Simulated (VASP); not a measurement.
Consider the following.

```
TlBr
1.0
    4.04206     0.00000     0.00000
    0.00000     4.04206     0.00000
    0.00000     0.00000     4.04206
Tl Br
1 1
Direct
  0.00000   0.00000   0.00000
  0.50000   0.50000   0.50000
```

Level of theory: MS2 meta-GGA, VASP's PBE PAW potentials (set 64) (plane waves; VASP). Run with 520 eV cut-off, 7×7×7 Γ-centred mesh, Gaussian smearing of 0.050 eV, potentials Tl_d Br.

Q: Give the stress tensor in GPa (positive for a compressed cell).

A: 
```
-1.27   0.00   0.00
 0.00  -1.27   0.00
 0.00   0.00  -1.27
```
The pressure is its mean diagonal, -1.27 GPa.

The compound is TlBr in the CsCl type structure. This cell is one point of a volume scan, at 1.06 of the reference volume.
